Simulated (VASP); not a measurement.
# MnSi with optB86b-vdW + U: from relaxation to properties, part 5 of 11

How well does optB86b-vdW + U reproduce what experiment finds for MnSi? The cell is relaxed first, and properties follow on it. The start is a cell from a database of measured crystal structures.

VASP 6.6.1; optB86b-vdW, DFT+U (Mn d 4 eV), spin-polarised from a ferromagnetic start; plane waves and PAW (Mn_pv, Si).

Still holding for the runs below: The magnetic state follows from one typed start and may not be the lowest. The k-mesh is coarse for a metal. A U on the itinerant d states of such a compound is hard to justify; it moves the bands at the Fermi level and favours large moments.

So far, moment of the cell, from the last line of the log (μB): step 2 (full relaxation (optB86b-vdW + U)) 13.6; step 3 (second relaxation) 13.6.

The database entry behind the starting cell differs from later determinations by our own check (0.1 to 0.3 % short, probably kX units), so it need not match the best structure at ambient conditions.

### 5. Bands along the symmetry lines (optB86b-vdW + U)

Levels along the symmetry lines show where the bands peak and cross; KPOINTS_OPT computes them in the converged potential.

File INCAR:

```
SYSTEM = MnSi
PREC = Accurate
ENCUT = 400
EDIFF = 1E-06
NELM = 100
ISMEAR = 0
SIGMA = 0.05
LREAL = .FALSE.
ALGO = Normal
GGA = MK
AGGAC = 0
LUSE_VDW = .TRUE.
PARAM1 = 0.1234
PARAM2 = 1
LASPH = .TRUE.
NBANDS = 67
ISPIN = 2
MAGMOM = 3.754 3.754 3.754 3.754 -0.182 -0.182 -0.182 -0.182
LDAU = .TRUE.
LDAUTYPE = 2
LDAUL = 2 -1
LDAUU = 4 0
LDAUJ = 0 0
LDAUPRINT = 1
LMAXMIX = 4
LORBIT = 11
LWAVE = .FALSE.
LCHARG = .FALSE.
KPAR = 4
```

File POSCAR:

```
MnSi
1.0
    4.8891175910      0.0000000000      0.0000000000
    0.0000000000      4.8891175910      0.0000000000
    0.0000000000      0.0000000000      4.8891175910
Mn Si
4 4
Direct
    0.1443646528      0.1443646528      0.1443646528
    0.3556353472      0.8556353472      0.6443646528
    0.6443646528      0.3556353472      0.8556353472
    0.8556353472      0.6443646528      0.3556353472
    0.8441778057      0.8441778057      0.8441778057
    0.6558221943      0.1558221943      0.3441778057
    0.3441778057      0.6558221943      0.1558221943
    0.1558221943      0.3441778057      0.6558221943
```

File KPOINTS:

```
Automatic mesh
0
Gamma
5 5 5
0 0 0
```

File KPOINTS_OPT:

```
Line mode
12
Line-mode
Reciprocal
  0.00000000   0.00000000   0.00000000 GAMMA
  0.00000000   0.50000000   0.00000000 X

  0.00000000   0.50000000   0.00000000 X
  0.50000000   0.50000000   0.00000000 M

  0.50000000   0.50000000   0.00000000 M
  0.00000000   0.00000000   0.00000000 GAMMA

  0.00000000   0.00000000   0.00000000 GAMMA
  0.50000000   0.50000000   0.50000000 R

  0.50000000   0.50000000   0.50000000 R
  0.00000000   0.50000000   0.00000000 X

  0.50000000   0.50000000   0.00000000 M
  0.50000000   0.50000000   0.50000000 R
```

The projector-augmented-wave data sets are Mn_pv and Si (PBE family, release 64).

Run with:

```sh
> mpirun -np 4 vasp_std
```

Log:

```text
[... set-up lines as in an earlier step ...]
 entering main loop
       N       E                     dE             d eps       ncg     rms          rms(c)
DAV:   1     0.698092670162E+03    0.69809E+03   -0.29042E+04  3012   0.953E+02
DAV:   2     0.190787203197E+02   -0.67901E+03   -0.63060E+03  2956   0.316E+02
DAV:   3    -0.310001006042E+02   -0.50079E+02   -0.47924E+02  3262   0.983E+01
DAV:   4    -0.320218801768E+02   -0.10218E+01   -0.10159E+01  3360   0.136E+01
DAV:   5    -0.320358606062E+02   -0.13980E-01   -0.13978E-01  3296   0.172E+00    0.260E+01
DAV:   6    -0.340439032082E+02   -0.20080E+01   -0.32504E+01  3247   0.485E+01    0.321E+01
DAV:   7    -0.293874610847E+02    0.46564E+01   -0.10775E+01  3307   0.270E+01    0.109E+01
DAV:   8    -0.297914769387E+02   -0.40402E+00   -0.60285E-01  3432   0.348E+00    0.678E+00
DAV:   9    -0.296530716711E+02    0.13841E+00   -0.28101E-01  3480   0.339E+00    0.524E+00
DAV:  10    -0.297985451598E+02   -0.14547E+00   -0.10655E-01  3234   0.200E+00    0.291E+00
DAV:  11    -0.298550321909E+02   -0.56487E-01   -0.25105E-02  3388   0.994E-01    0.603E-01
DAV:  12    -0.298582658099E+02   -0.32336E-02   -0.61612E-03  3258   0.306E-01    0.387E-01
DAV:  13    -0.298593490320E+02   -0.10832E-02   -0.38553E-04  3283   0.104E-01    0.155E-01
DAV:  14    -0.298594027522E+02   -0.53720E-04   -0.98528E-05  3368   0.526E-02    0.111E-01
DAV:  15    -0.298594156855E+02   -0.12933E-04   -0.67521E-05  3443   0.497E-02    0.784E-02
DAV:  16    -0.298594589656E+02   -0.43280E-04   -0.26417E-05  2994   0.291E-02    0.428E-02
DAV:  17    -0.298594753444E+02   -0.16379E-04   -0.76717E-06  3116   0.140E-02    0.135E-02
DAV:  18    -0.298594772963E+02   -0.19519E-05   -0.23986E-06  2488   0.585E-03    0.362E-03
DAV:  19    -0.298594776065E+02   -0.31017E-06   -0.24065E-07  1618   0.231E-03
   1 F= -.29859478E+02 E0= -.29856131E+02  d E =-.669244E-02  mag=    13.5552
 Start KPOINTS_OPT (optional k-point list driver)
k-point batch [1-11\72]
       N       E                     dE             ncg
DAV:   1    -0.123219177239E+03   -0.57795E+04     3028
DAV:   2    -0.739607325377E+04   -0.72729E+04     2948
DAV:   3    -0.791944406137E+04   -0.52337E+03     3248
DAV:   4    -0.793003115016E+04   -0.10587E+02     3405
DAV:   5    -0.793018113390E+04   -0.14998E+00     3280
DAV:   6    -0.793018509914E+04   -0.39652E-02     3359
DAV:   7    -0.793018525023E+04   -0.15110E-03     3272
DAV:   8    -0.793018525715E+04   -0.69122E-05     2943
DAV:   9    -0.793018525749E+04   -0.34787E-06     2184
[...]
k-point batch [67-72\72]
       N       E                     dE             ncg
DAV:   1     0.842320498966E+04   -0.11042E+05     1648
DAV:   2     0.437177352735E+04   -0.40514E+04     1608
DAV:   3     0.407519940212E+04   -0.29657E+03     1804
DAV:   4     0.406845842733E+04   -0.67410E+01     1776
DAV:   5     0.406836582224E+04   -0.92605E-01     1768
DAV:   6     0.406836346464E+04   -0.23576E-02     1762
DAV:   7     0.406836337567E+04   -0.88974E-04     1768
DAV:   8     0.406836337156E+04   -0.41068E-05     1647
DAV:   9     0.406836337137E+04   -0.19306E-06     1160
```

Wall time 91 s (4 MPI ranks of Intel Xeon 6975P-C (Granite Rapids), shared host); peak memory 1.8 GiB; 6 min of CPU time.

OUTCAR, selected parts (step 5):

```text
   k-points           NKPTS =     11   k-points in BZ     NKDIM =     11   number of bands    NBANDS=     67

   NELECT =      68.0000    total number of electrons

atom =   1  type =  1  l = 2

 onsite density matrix

spin component  1

  0.8850 -0.0096 -0.0030 -0.0096 -0.0004
 -0.0096  0.8850  0.0018 -0.0096 -0.0024
 -0.0030  0.0018  0.8767  0.0012  0.0000
 -0.0096 -0.0096  0.0012  0.8850  0.0027
 -0.0004 -0.0024  0.0000  0.0027  0.8767

spin component  2

  0.1211  0.0065 -0.0046  0.0065  0.0118
  0.0065  0.1211 -0.0079  0.0065 -0.0099
 -0.0046 -0.0079  0.1440  0.0125 -0.0000
  0.0065  0.0065  0.0125  0.1211 -0.0019
  0.0118 -0.0099 -0.0000 -0.0019  0.1440

 occupancies and eigenvectors

  o =  0.1079  v =  0.0000  0.0000  0.0000  0.0000  0.0000 -0.5082  0.7316  0.1740 -0.2234  0.3554      0.0000  0.0000  0.0000  0.0000  0.0000  0.0000  0.0000  0.0000  0.0000  0.0000
  o =  0.1079  v =  0.0000  0.0000  0.0000  0.0000  0.0000 -0.5514 -0.1644 -0.3554  0.7158  0.1740      0.0000  0.0000  0.0000  0.0000  0.0000  0.0000  0.0000  0.0000  0.0000  0.0000
  o =  0.1342  v =  0.0000  0.0000  0.0000  0.0000  0.0000 -0.5774 -0.5774  0.0000 -0.5774  0.0000      0.0000  0.0000  0.0000  0.0000  0.0000  0.0000  0.0000  0.0000  0.0000  0.0000
  o =  0.1507  v =  0.0000  0.0000  0.0000  0.0000  0.0000  0.2747 -0.2846  0.1675  0.0099  0.9030      0.0000  0.0000  0.0000  0.0000  0.0000  0.0000  0.0000  0.0000  0.0000  0.0000
  o =  0.1507  v =  0.0000  0.0000  0.0000  0.0000  0.0000 -0.1700 -0.1529  0.9030  0.3229 -0.1675      0.0000  0.0000  0.0000  0.0000  0.0000  0.0000  0.0000  0.0000  0.0000  0.0000
  o =  0.8658  v =  0.5774  0.5774 -0.0000  0.5774 -0.0000  0.0000  0.0000  0.0000  0.0000  0.0000      0.0000  0.0000  0.0000  0.0000  0.0000  0.0000  0.0000  0.0000  0.0000  0.0000
  o =  0.8760  v =  0.1440 -0.1284  0.9363 -0.0156 -0.2931  0.0000  0.0000  0.0000  0.0000  0.0000      0.0000  0.0000  0.0000  0.0000  0.0000  0.0000  0.0000  0.0000  0.0000  0.0000
  o =  0.8760  v =  0.0651  0.0921  0.2931 -0.1572  0.9363  0.0000  0.0000  0.0000  0.0000  0.0000      0.0000  0.0000  0.0000  0.0000  0.0000  0.0000  0.0000  0.0000  0.0000  0.0000
  o =  0.8953  v = -0.5512 -0.2278  0.1152  0.7790  0.1555  0.0000  0.0000  0.0000  0.0000  0.0000      0.0000  0.0000  0.0000  0.0000  0.0000  0.0000  0.0000  0.0000  0.0000  0.0000
  o =  0.8953  v = -0.5813  0.7680  0.1555 -0.1867 -0.1152  0.0000  0.0000  0.0000  0.0000  0.0000      0.0000  0.0000  0.0000  0.0000  0.0000  0.0000  0.0000  0.0000  0.0000  0.0000

atom =   2  type =  1  l = 2

 onsite density matrix

spin component  1

  0.8850  0.0096 -0.0030  0.0096 -0.0004
  0.0096  0.8850 -0.0018 -0.0096  0.0024
 -0.0030 -0.0018  0.8767 -0.0012  0.0000
  0.0096 -0.0096 -0.0012  0.8850 -0.0027
 -0.0004  0.0024  0.0000 -0.0027  0.8767

spin component  2

  0.1211 -0.0065 -0.0046 -0.0065  0.0118
 -0.0065  0.1211  0.0079  0.0065  0.0099
 -0.0046  0.0079  0.1440 -0.0125 -0.0000
 -0.0065  0.0065 -0.0125  0.1211  0.0019
  0.0118  0.0099 -0.0000  0.0019  0.1440

 occupancies and eigenvectors

  o =  0.1079  v =  0.0000  0.0000  0.0000  0.0000  0.0000 -0.3717 -0.7498  0.2493  0.3782  0.3073      0.0000  0.0000  0.0000  0.0000  0.0000  0.0000  0.0000  0.0000  0.0000  0.0000
  o =  0.1079  v =  0.0000  0.0000  0.0000  0.0000  0.0000 -0.6513 -0.0038 -0.3073 -0.6475  0.2493      0.0000  0.0000  0.0000  0.0000  0.0000  0.0000  0.0000  0.0000  0.0000  0.0000
  o =  0.1342  v =  0.0000  0.0000  0.0000  0.0000  0.0000 -0.5774  0.5774  0.0000  0.5774  0.0000      0.0000  0.0000  0.0000  0.0000  0.0000  0.0000  0.0000  0.0000  0.0000  0.0000
  o =  0.1507  v =  0.0000  0.0000  0.0000  0.0000  0.0000  0.2416  0.3065  0.3194 -0.0649  0.8611      0.0000  0.0000  0.0000  0.0000  0.0000  0.0000  0.0000  0.0000  0.0000  0.0000
  o =  0.1507  v =  0.0000  0.0000  0.0000  0.0000  0.0000 -0.2145  0.1020  0.8611 -0.3165 -0.3194      0.0000  0.0000  0.0000  0.0000  0.0000  0.0000  0.0000  0.0000  0.0000  0.0000
[...]
-0.0096  0.8850 -0.0018  0.0096  0.0024
  0.0030 -0.0018  0.8767  0.0012  0.0000
  0.0096  0.0096  0.0012  0.8850  0.0027
  0.0004  0.0024  0.0000  0.0027  0.8767

spin component  2

  0.1211  0.0065  0.0046 -0.0065 -0.0118
  0.0065  0.1211  0.0079 -0.0065  0.0099
  0.0046  0.0079  0.1440  0.0125 -0.0000
 -0.0065 -0.0065  0.0125  0.1211 -0.0019
 -0.0118  0.0099 -0.0000 -0.0019  0.1440

 occupancies and eigenvectors

  o =  0.1079  v =  0.0000  0.0000  0.0000  0.0000  0.0000  0.7414 -0.2734 -0.1970  0.4680  0.3432      0.0000  0.0000  0.0000  0.0000  0.0000  0.0000  0.0000  0.0000  0.0000  0.0000
  o =  0.1079  v =  0.0000  0.0000  0.0000  0.0000  0.0000  0.1124 -0.6983  0.3432 -0.5859  0.1970      0.0000  0.0000  0.0000  0.0000  0.0000  0.0000  0.0000  0.0000  0.0000  0.0000
  o =  0.1342  v =  0.0000  0.0000  0.0000  0.0000  0.0000  0.5774  0.5774 -0.0000 -0.5774 -0.0000      0.0000  0.0000  0.0000  0.0000  0.0000  0.0000  0.0000  0.0000  0.0000  0.0000
  o =  0.1507  v =  0.0000  0.0000  0.0000  0.0000  0.0000 -0.2739  0.2853  0.1717  0.0114  0.9022      0.0000  0.0000  0.0000  0.0000  0.0000  0.0000  0.0000  0.0000  0.0000  0.0000
  o =  0.1507  v =  0.0000  0.0000  0.0000  0.0000  0.0000  0.1713  0.1516  0.9022  0.3229 -0.1717      0.0000  0.0000  0.0000  0.0000  0.0000  0.0000  0.0000  0.0000  0.0000  0.0000
  o =  0.8658  v =  0.5774  0.5774  0.0000 -0.5774  0.0000  0.0000  0.0000  0.0000  0.0000  0.0000      0.0000  0.0000  0.0000  0.0000  0.0000  0.0000  0.0000  0.0000  0.0000  0.0000
  o =  0.8760  v =  0.0206 -0.1460 -0.2448 -0.1254  0.9501  0.0000  0.0000  0.0000  0.0000  0.0000      0.0000  0.0000  0.0000  0.0000  0.0000  0.0000  0.0000  0.0000  0.0000  0.0000
  o =  0.8760  v = -0.1567  0.0605  0.9501 -0.0962  0.2448  0.0000  0.0000  0.0000  0.0000  0.0000      0.0000  0.0000  0.0000  0.0000  0.0000  0.0000  0.0000  0.0000  0.0000  0.0000
  o =  0.8953  v =  0.5153 -0.7888  0.1415 -0.2735 -0.1320  0.0000  0.0000  0.0000  0.0000  0.0000      0.0000  0.0000  0.0000  0.0000  0.0000  0.0000  0.0000  0.0000  0.0000  0.0000
  o =  0.8953  v = -0.6133 -0.1396 -0.1320 -0.7529 -0.1415  0.0000  0.0000  0.0000  0.0000  0.0000      0.0000  0.0000  0.0000  0.0000  0.0000  0.0000  0.0000  0.0000  0.0000  0.0000

 E-fermi :   8.9473

 spin component 1
 k-point     1 :       0.0000    0.0000    0.0000
  band No.  band energies     occupation
    ...
     35       5.8390      1.00000
     36       5.8390      1.00000
     37       6.3973      1.00000
     38       6.3973      1.00000
     39       6.3973      1.00000
     40       9.2348      0.00000
     41       9.2348      0.00000
     42       9.2348      0.00000
     43      10.0720      0.00000
     44      10.0720      0.00000
    ...

 k-point     2 :       0.2000    0.0000    0.0000
  band No.  band energies     occupation
    ...
     37       6.3292      1.00000
     38       6.3891      1.00000
     39       7.7240      1.00000
     40       8.2250      1.00000
     41       8.5670      1.00000
     42       9.0213      0.01815
     43       9.2365      0.00000
     44      10.5078      0.00000
     45      10.9914      0.00000
     46      11.0529      0.00000
    ...

Total vdW correction in eV:     10.6228000

  Total        0.0364392      0.0364392      0.0364392      0.0000000      0.0000000      0.0000000
  in kB        0.4995597      0.4995597      0.4995597      0.0000000      0.0000000      0.0000000
  external PRESSURE =       0.4995597 kB  Pullay stress =       0.0000000 kB

 POSITION                                       TOTAL-FORCE (eV/Angst)
 -----------------------------------------------------------------------------------
      0.70582      0.70582      0.70582         0.001660      0.001660      0.001660
      1.73874      4.18330      3.15037        -0.001660     -0.001660      0.001660
      3.15037      1.73874      4.18330         0.001660     -0.001660     -0.001660
      4.18330      3.15037      1.73874        -0.001660      0.001660     -0.001660
      4.12728      4.12728      4.12728         0.002662      0.002662      0.002662
      3.20639      0.76183      1.68273        -0.002662     -0.002662      0.002662
      1.68273      3.20639      0.76183         0.002662     -0.002662     -0.002662
      0.76183      1.68273      3.20639        -0.002662      0.002662     -0.002662
 -----------------------------------------------------------------------------------
    total drift:                                0.000001      0.000000      0.000000

  FREE ENERGIE OF THE ION-ELECTRON SYSTEM (eV)
  ---------------------------------------------------
  free  energy   TOTEN  =       -29.8594776065 eV

  energy  without entropy=      -29.8527851673  energy(sigma->0) =      -29.85613139

Total vdW correction in eV:     10.6227811

[... 10 parts as in an earlier step ...]

[... 12 further parts left out ...]
```

Numbers from this step:

```
SCF cycles : 19
bands      : 67
pressure   : 0.04996 GPa
```

Spin up. Electronic bands along the path, in eV, zero at the Fermi level; # counts the bands kept:

| point | #26 | #27 | #28 | #29 | #30 | #31 | #32 | #33 |
| --- | --- | --- | --- | --- | --- | --- | --- | --- |
| Γ | -2.55 | -2.55 | 0.29 | 0.29 | 0.29 | 1.12 | 1.12 | 1.72 |
| 0.45 of the way | -2.56 | -1.01 | -0.82 | -0.49 | -0.09 | 0.23 | 1.63 | 2.11 |
| X | -2.68 | -1.18 | -1.18 | -0.97 | -0.97 | 2.03 | 2.03 | 2.53 |
| 0.55 of the way | -2.50 | -1.26 | -1.26 | 0.20 | 0.20 | 0.70 | 0.70 | 1.80 |
| M | -1.76 | -1.71 | -1.71 | -0.44 | -0.44 | 0.44 | 0.44 | 3.51 |
| 0.45 of the way | -2.52 | -1.23 | -0.74 | -0.35 | 0.30 | 0.45 | 1.14 | 1.71 |
| Γ | -2.55 | -2.55 | 0.29 | 0.29 | 0.29 | 1.12 | 1.12 | 1.72 |
| 0.45 of the way | -2.35 | -1.96 | -0.84 | -0.40 | 0.71 | 0.77 | 1.54 | 1.80 |
| R | -2.91 | -2.91 | -2.91 | 3.09 | 3.09 | 3.09 | 3.09 | 3.83 |
| 0.45 of the way | -2.98 | -1.75 | -1.75 | 0.52 | 0.52 | 2.02 | 2.02 | 3.10 |
| X | -2.68 | -1.18 | -1.18 | -0.97 | -0.97 | 2.03 | 2.03 | 2.53 |
| jump to M | -1.76 | -1.71 | -1.71 | -0.44 | -0.44 | 0.44 | 0.44 | 3.51 |
| 0.45 of the way | -2.63 | -2.33 | -2.33 | 0.86 | 0.86 | 2.00 | 2.00 | 3.77 |
| R | -2.91 | -2.91 | -2.91 | 3.09 | 3.09 | 3.09 | 3.09 | 3.83 |

Of the projections kept (Mn, Si), the largest for each band there; the rest of the weight can lie on other orbitals:

| point | #26 | #27 | #28 | #29 | #30 | #31 | #32 | #33 |
| --- | --- | --- | --- | --- | --- | --- | --- | --- |
| Γ | Mn 0.90 | Mn 0.90 | Si 0.55 | Si 0.55 | Si 0.55 | Mn 0.57 | Mn 0.57 | Mn 0.61 |
| X | Mn 0.81 | Mn 0.80 | Mn 0.80 | Mn 0.75 | Mn 0.75 | Si 0.54 | Si 0.54 | Si 0.52 |
| M | Mn 0.71 | Mn 0.68 | Mn 0.68 | Mn 0.67 | Mn 0.67 | Mn 0.69 | Mn 0.69 | Si 0.59 |
| Γ | Mn 0.90 | Mn 0.90 | Si 0.55 | Si 0.55 | Si 0.55 | Mn 0.57 | Mn 0.57 | Mn 0.61 |
| R | Mn 0.94 | Mn 0.94 | Mn 0.94 | Si 0.80 | Si 0.80 | Si 0.80 | Si 0.80 | Si 0.70 |
| X | Mn 0.81 | Mn 0.80 | Mn 0.80 | Mn 0.75 | Mn 0.75 | Si 0.54 | Si 0.54 | Si 0.52 |

Spin down. The electronic bands at the labelled points (eV, zero at the Fermi level; # counts the bands kept):

| point | #13 | #14 | #15 | #16 | #17 | #18 | #19 | #20 |
| --- | --- | --- | --- | --- | --- | --- | --- | --- |
| Γ | -0.93 | -0.81 | -0.81 | -0.81 | 0.03 | 0.03 | 0.03 | 2.15 |
| 0.45 of the way | -1.02 | -0.49 | -0.41 | -0.41 | 0.05 | 0.13 | 0.24 | 1.85 |
| X | -0.54 | -0.54 | -0.28 | -0.28 | 0.17 | 0.17 | 1.32 | 1.32 |
| 0.55 of the way | -0.98 | -0.98 | 0.05 | 0.05 | 0.72 | 0.72 | 1.43 | 1.43 |
| M | -0.57 | -0.57 | 0.32 | 0.32 | 1.09 | 1.09 | 1.36 | 1.36 |
| 0.45 of the way | -1.03 | -0.68 | -0.26 | -0.02 | 0.35 | 0.49 | 0.91 | 1.65 |
| Γ | -0.93 | -0.81 | -0.81 | -0.81 | 0.03 | 0.03 | 0.03 | 2.15 |
| 0.45 of the way | -0.99 | -0.82 | -0.57 | 0.01 | 0.60 | 0.60 | 0.84 | 1.67 |
| R | -0.47 | -0.47 | -0.47 | -0.47 | 1.63 | 1.63 | 1.63 | 1.63 |
| 0.45 of the way | -0.75 | -0.75 | -0.04 | -0.04 | 0.96 | 0.96 | 1.49 | 1.49 |
| X | -0.54 | -0.54 | -0.28 | -0.28 | 0.17 | 0.17 | 1.32 | 1.32 |
| jump to M | -0.57 | -0.57 | 0.32 | 0.32 | 1.09 | 1.09 | 1.36 | 1.36 |
| 0.45 of the way | -0.50 | -0.50 | 0.12 | 0.12 | 1.27 | 1.27 | 1.47 | 1.47 |
| R | -0.47 | -0.47 | -0.47 | -0.47 | 1.63 | 1.63 | 1.63 | 1.63 |

Of the projections kept (Mn, Si), the largest for each band there; the rest of the weight can lie on other orbitals:

| point | #13 | #14 | #15 | #16 | #17 | #18 | #19 | #20 |
| --- | --- | --- | --- | --- | --- | --- | --- | --- |
| Γ | Mn 0.76 | Mn 0.70 | Mn 0.70 | Mn 0.70 | Mn 0.98 | Mn 0.98 | Mn 0.98 | Mn 0.96 |
| X | Mn 0.77 | Mn 0.77 | Mn 0.83 | Mn 0.83 | Mn 0.87 | Mn 0.87 | Mn 0.96 | Mn 0.96 |
| M | Mn 0.84 | Mn 0.84 | Mn 0.82 | Mn 0.82 | Mn 0.92 | Mn 0.92 | Mn 0.98 | Mn 0.98 |
| Γ | Mn 0.76 | Mn 0.70 | Mn 0.70 | Mn 0.70 | Mn 0.98 | Mn 0.98 | Mn 0.98 | Mn 0.96 |
| R | Mn 0.77 | Mn 0.77 | Mn 0.77 | Mn 0.77 | Mn 0.94 | Mn 0.94 | Mn 0.94 | Mn 0.94 |
| X | Mn 0.77 | Mn 0.77 | Mn 0.83 | Mn 0.83 | Mn 0.87 | Mn 0.87 | Mn 0.96 | Mn 0.96 |

There is no gap at this level.

Spin up: of the bands kept, 3 cross the Fermi level on this path. Spin down: of the bands kept, 3 cross the Fermi level on this path.

(Continued in part 6 of 11.)

[Lines on the potential files, build, host, timing and source positions are cut from VASP's logs without a mark.]

[Logs are printed without paths, hosts, clocks, repeated set-up lines and the standing remarks that a program may print on its own settings, such as how far it seeks lower states.]

[Hosts, paths, dates, database ids (printed as entryN), source tags and the programs' standing remarks are cut or masked in the printed files.]

[A measured line is paired with the nearest computed mode of its activity, which favours agreement.]

[In band tables of VASP the shares of atoms and orbitals are scaled to a sum of 1 inside the atoms' spheres.]
